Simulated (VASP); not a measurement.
Calculation: PBE GGA, VASP's PBE PAW potentials (set 64) (plane waves; VASP).

VASP input:

POSCAR:
```
MoSe2
1.0
  1.6108967493  -2.7901566264   0.0000000000
  1.6108967493   2.7901566264   0.0000000000
  0.0000000000   0.0000000000  12.1896492790
Mo Se
2 4
Direct
  0.3333330000   0.6666670000   0.2500000000
  0.6666670000   0.3333330000   0.7500000000
  0.3333330000   0.6666670000   0.8880221997
  0.6666670000   0.3333330000   0.3880221997
  0.6666670000   0.3333330000   0.1119778003
  0.3333330000   0.6666670000   0.6119778003
```

### KPOINTS
```
kpoints
0
Gamma
 8 8 2
```

### INCAR
```
SYSTEM  =  MoSe2
PREC  =  Accurate; ENCUT  =  500; LREAL  =  .False.
LASPH  =  .True.
EDIFF  =  1E-6; NELM  =  100; ALGO  =  Normal
LMAXMIX  =  4
ISMEAR  =  0; SIGMA  =  0.05
GGA  =  PE
IBRION  =  2; NSW  =  40; ISIF  =  3
EDIFFG  =  -0.02; PSTRESS  =  200
LWAVE  =  .False.; LCHARG  =  .False.
```

POTCAR, in this order: Mo_sv Se (PBE.64 set). Program: vasp_std.

Output of the run:

### OUTCAR
```
 ion  position               nearest neighbor table
   1  0.333  0.667  0.250-   4 2.51   5 2.51   4 2.51   5 2.51   4 2.51   5 2.51
   2  0.667  0.333  0.750-   3 2.51   6 2.51   3 2.51   6 2.51   3 2.51   6 2.51
   3  0.333  0.667  0.888-   2 2.51   2 2.51   2 2.51
   4  0.667  0.333  0.388-   1 2.51   1 2.51   1 2.51
   5  0.667  0.333  0.112-   1 2.51   1 2.51   1 2.51
   6  0.333  0.667  0.612-   2 2.51   2 2.51   2 2.51
  LATTYP: Found a hexagonal cell.
 ALAT       =     3.2217948936
 C/A-ratio  =     3.7834963681
 Subroutine PRICEL returns:
 Original cell was already a primitive cell.
 Subroutine GETGRP returns: Found 24 space group operations
The static configuration has the point symmetry D_3d.
 The point group associated with its full space group is D_6h.
The dynamic configuration has the point symmetry D_3d.
 Subroutine INISYM returns: Found 24 space group operations
 Subroutine IBZKPT returns following result:
 Found     20 irreducible k-points:

 Following reciprocal coordinates:
            Coordinates               Weight
  0.000000  0.000000  0.000000      1.000000
  0.125000  0.000000  0.000000      6.000000
  0.250000  0.000000  0.000000      6.000000
...
```

### OSZICAR
```
...
DAV:   7    -0.364456075037E+02    0.51824E-03   -0.35793E-03  1474   0.371E-01    0.144E-01
DAV:   8    -0.364455444165E+02    0.63087E-04   -0.36919E-04  1440   0.969E-02    0.631E-02
DAV:   9    -0.364455424074E+02    0.20091E-05   -0.28334E-05  1422   0.351E-02    0.133E-02
DAV:  10    -0.364455415643E+02    0.84311E-06   -0.68283E-06  1304   0.124E-02
   2 F= -.24895453E+02 E0= -.24895449E+02  d E =0.860243E+00
       N       E                     dE             d eps       ncg     rms          rms(c)
DAV:   1    -0.464815631017E+02   -0.10036E+02   -0.17763E+02  1284   0.109E+02    0.236E+01
DAV:   2    -0.425015938756E+02    0.39800E+01   -0.86871E+01  1401   0.542E+01    0.104E+01
DAV:   3    -0.390873673662E+02    0.34142E+01   -0.18464E+01  1386   0.189E+01    0.578E+00
DAV:   4    -0.389988809815E+02    0.88486E-01   -0.13515E+00  1338   0.593E+00    0.215E+00
DAV:   5    -0.389513103194E+02    0.47571E-01   -0.34459E-01  1432   0.337E+00    0.685E-01
DAV:   6    -0.389524963424E+02   -0.11860E-02   -0.20660E-02  1461   0.856E-01    0.369E-01
DAV:   7    -0.389532818646E+02   -0.78552E-03   -0.98066E-04  1427   0.167E-01    0.171E-01
DAV:   8    -0.389533125691E+02   -0.30705E-04   -0.12895E-03  1480   0.151E-01    0.568E-02
DAV:   9    -0.389533140394E+02   -0.14703E-05   -0.98203E-05  1493   0.497E-02    0.161E-02
DAV:  10    -0.389533121913E+02    0.18481E-05   -0.94562E-06  1507   0.194E-02    0.549E-03
DAV:  11    -0.389533129130E+02   -0.72173E-06   -0.11333E-06   891   0.457E-03
   3 F= -.25934209E+02 E0= -.25934209E+02  d E =-.178512E+00
       N       E                     dE             d eps       ncg     rms          rms(c)
DAV:   1    -0.389309381929E+02    0.22374E-01   -0.43116E-02  1268   0.166E+00    0.480E-01
DAV:   2    -0.389296500700E+02    0.12881E-02   -0.12288E-02  1378   0.687E-01    0.123E-01
DAV:   3    -0.389292559876E+02    0.39408E-03   -0.34064E-03  1346   0.246E-01    0.670E-02
DAV:   4    -0.389291826454E+02    0.73342E-04   -0.41169E-04  1370   0.127E-01    0.247E-02
DAV:   5    -0.389291869686E+02   -0.43233E-05   -0.53962E-05  1569   0.402E-02    0.311E-02
DAV:   6    -0.389291888842E+02   -0.19156E-05   -0.17824E-05  1253   0.200E-02    0.499E-03
DAV:   7    -0.389291886574E+02    0.22679E-06   -0.23331E-06   943   0.105E-02
   4 F= -.25934533E+02 E0= -.25934533E+02  d E =-.178837E+00
       N       E                     dE             d eps       ncg     rms          rms(c)
DAV:   1    -0.389367082084E+02   -0.75193E-02   -0.81915E+00  1324   0.189E+01    0.311E+00
DAV:   2    -0.388095345151E+02    0.12717E+00   -0.86758E-01  1385   0.602E+00    0.132E+00
DAV:   3    -0.387812693934E+02    0.28265E-01   -0.14195E-01  1564   0.161E+00    0.714E-01
DAV:   4    -0.387759272579E+02    0.53421E-02   -0.33621E-02  1460   0.113E+00    0.710E-01
DAV:   5    -0.387752456031E+02    0.68165E-03   -0.51232E-03  1594   0.340E-01    0.123E-01
DAV:   6    -0.387752229868E+02    0.22616E-04   -0.66421E-04  1310   0.161E-01    0.251E-02
DAV:   7    -0.387752153063E+02    0.76805E-05   -0.42234E-05  1548   0.299E-02    0.806E-03
DAV:   8    -0.387752150747E+02    0.23160E-06   -0.30657E-06  1139   0.979E-03
   5 F= -.26007019E+02 E0= -.26007019E+02  d E =-.724860E-01
       N       E                     dE             d eps       ncg     rms          rms(c)
DAV:   1    -0.387249089982E+02    0.50306E-01   -0.81668E-01  1324   0.598E+00    0.968E-01
DAV:   2    -0.387123660417E+02    0.12543E-01   -0.91666E-02  1409   0.194E+00    0.425E-01
DAV:   3    -0.387093402349E+02    0.30258E-02   -0.16499E-02  1564   0.535E-01    0.220E-01
DAV:   4    -0.387087676159E+02    0.57262E-03   -0.36606E-03  1445   0.371E-01    0.218E-01
DAV:   5    -0.387087174568E+02    0.50159E-04   -0.43239E-04  1564   0.101E-01    0.424E-02
DAV:   6    -0.387087153246E+02    0.21322E-05   -0.71354E-05  1339   0.495E-02    0.887E-03
DAV:   7    -0.387087141563E+02    0.11683E-05   -0.38434E-06  1275   0.948E-03    0.200E-03
DAV:   8    -0.387087140210E+02    0.13533E-06   -0.21186E-07   732   0.268E-03
   6 F= -.26011299E+02 E0= -.26011299E+02  d E =-.767665E-01
       N       E                     dE             d eps       ncg     rms          rms(c)
DAV:   1    -0.387463186256E+02   -0.37604E-01   -0.32655E+00  1248   0.115E+01    0.146E+00
DAV:   2    -0.387075087587E+02    0.38810E-01   -0.39305E-01  1554   0.335E+00    0.955E-01
DAV:   3    -0.386946693134E+02    0.12839E-01   -0.61861E-02  1388   0.125E+00    0.366E-01
DAV:   4    -0.386912924414E+02    0.33769E-02   -0.15145E-02  1412   0.687E-01    0.138E-01
DAV:   5    -0.386912698961E+02    0.22545E-04   -0.86457E-04  1380   0.155E-01    0.584E-02
DAV:   6    -0.386912654003E+02    0.44958E-05   -0.82102E-05  1552   0.431E-02    0.354E-02
DAV:   7    -0.386912670054E+02   -0.16051E-05   -0.44753E-06  1206   0.121E-02    0.104E-02
DAV:   8    -0.386912668364E+02    0.16904E-06   -0.15761E-06   725   0.799E-03
   7 F= -.26029045E+02 E0= -.26029045E+02  d E =-.177452E-01
       N       E                     dE             d eps       ncg     rms          rms(c)
DAV:   1    -0.386880602225E+02    0.32068E-02   -0.66464E-01  1248   0.520E+00    0.664E-01
DAV:   2    -0.386801921875E+02    0.78680E-02   -0.80161E-02  1554   0.153E+00    0.433E-01
DAV:   3    -0.386775234968E+02    0.26687E-02   -0.12607E-02  1396   0.569E-01    0.166E-01
DAV:   4    -0.386768342922E+02    0.68920E-03   -0.30583E-03  1412   0.311E-01    0.626E-02
DAV:   5    -0.386768304842E+02    0.38081E-05   -0.17348E-04  1359   0.701E-02    0.265E-02
DAV:   6    -0.386768297093E+02    0.77493E-06   -0.16456E-05  1360   0.195E-02    0.157E-02
DAV:   7    -0.386768300191E+02   -0.30982E-06   -0.10984E-06   810   0.654E-03
   8 F= -.26031013E+02 E0= -.26031013E+02  d E =-.197139E-01
       N       E                     dE             d eps       ncg     rms          rms(c)
DAV:   1    -0.386758016500E+02    0.10281E-02   -0.27518E-03  1248   0.335E-01    0.432E-02
DAV:   2    -0.386757683693E+02    0.33281E-04   -0.33942E-04  1554   0.997E-02    0.279E-02
DAV:   3    -0.386757574263E+02    0.10943E-04   -0.53425E-05  1358   0.370E-02    0.106E-02
DAV:   4    -0.386757547157E+02    0.27105E-05   -0.12615E-05  1419   0.200E-02    0.410E-03
DAV:   5    -0.386757546685E+02    0.47280E-07   -0.64789E-07   697   0.452E-03
   9 F= -.26031007E+02 E0= -.26031007E+02  d E =-.197077E-01
       N       E                     dE             d eps       ncg     rms          rms(c)
DAV:   1    -0.386620449799E+02    0.13710E-01   -0.21369E-02  1268   0.113E+00    0.332E-01
DAV:   2    -0.386615810601E+02    0.46392E-03   -0.54237E-03  1392   0.443E-01    0.844E-02
DAV:   3    -0.386614234154E+02    0.15764E-03   -0.19430E-03  1377   0.191E-01    0.669E-02
DAV:   4    -0.386613746767E+02    0.48739E-04   -0.22451E-04  1451   0.906E-02    0.132E-02
DAV:   5    -0.386613765475E+02   -0.18708E-05   -0.27732E-05  1569   0.300E-02    0.151E-02
DAV:   6    -0.386613777529E+02   -0.12055E-05   -0.27904E-06  1033   0.102E-02    0.391E-03
DAV:   7    -0.386613784278E+02   -0.67488E-06   -0.49361E-07   669   0.454E-03
  10 F= -.26030929E+02 E0= -.26030929E+02  d E =0.784908E-04
       N       E                     dE             d eps       ncg     rms          rms(c)
DAV:   1    -0.386709417261E+02   -0.95640E-02   -0.87856E-03  1268   0.723E-01    0.213E-01
DAV:   2    -0.386707524000E+02    0.18933E-03   -0.22751E-03  1392   0.286E-01    0.549E-02
DAV:   3    -0.386706817815E+02    0.70618E-04   -0.82303E-04  1385   0.124E-01    0.435E-02
DAV:   4    -0.386706590414E+02    0.22740E-04   -0.95010E-05  1459   0.586E-02    0.845E-03
DAV:   5    -0.386706572919E+02    0.17495E-05   -0.10812E-05  1520   0.190E-02    0.951E-03
DAV:   6    -0.386706563208E+02    0.97109E-06   -0.87591E-07   746   0.629E-03
  11 F= -.26031040E+02 E0= -.26031040E+02  d E =-.332258E-04
```

File OUTCAR:
```
------------------------ aborting loop because EDIFF is reached ----------------------------------------
  FORCE on cell =-STRESS in cart. coord.  units (eV):
  Direction    XX          YY          ZZ          XY          YZ          ZX
  --------------------------------------------------------------------------------------
  Total       12.6794829     12.6795100     12.6853007     -0.0000000      0.0000000     -0.0000000
  in kB      200.6308250    200.6312546    200.7228826     -0.0000000      0.0000000     -0.0000000
  external PRESSURE =       0.6616540 kB  Pullay stress =     200.0000000 kB
  volume of cell :      101.25
      direct lattice vectors                 reciprocal lattice vectors
     1.574321260 -2.726807330  0.000000000     0.317597185 -0.183364624 -0.000000000
     1.574321260  2.726807330  0.000000000     0.317597185  0.183364624 -0.000000000
     0.000000000 -0.000000000 11.793335569    -0.000000000 -0.000000000  0.084793653
  FREE ENERGIE OF THE ION-ELECTRON SYSTEM (eV)
  ---------------------------------------------------
  free  energy   TOTEN  =       -38.6706563208 eV

  energy  without entropy=      -38.6706563041  energy(sigma->0) =      -38.67065631
  enthalpy is  TOTEN    =       -26.0310403707 eV   P V=       12.6396159501

 reached required accuracy - stopping structural energy minimisation
```
(Selected blocks of OUTCAR.)

CONTCAR:
```
MoSe2
   1.00000000000000
     1.5743212604111025   -2.7268073298149784    0.0000000000000000
     1.5743212604111025    2.7268073298149784    0.0000000000000000
     0.0000000000000000   -0.0000000000000000   11.7933355691730828
  Mo              Se
     2     4
Direct
     0.3333330000000032    0.6666669999999968    0.2500000000000000
     0.6666669999999968    0.3333330000000032    0.7500000000000000
     0.3333330000000032    0.6666669999999968    0.8931468127293897
     0.6666669999999968    0.3333330000000032    0.3931468127293897
     0.6666669999999968    0.3333330000000032    0.1068531872706103
     0.3333330000000032    0.6666669999999968    0.6068531872706103
```

Energy and stress use the plane-wave basis of the starting cell. Without a dispersion term in the relaxation, distances and binding between the weakly bound layers, chains or molecules are unreliable, and so is what depends on them.

The compound is MoSe2 in the 2H layered structure. This run relaxes it under an external pressure of 20 GPa. Symmetry was kept, so distortions that lower it aren't found.
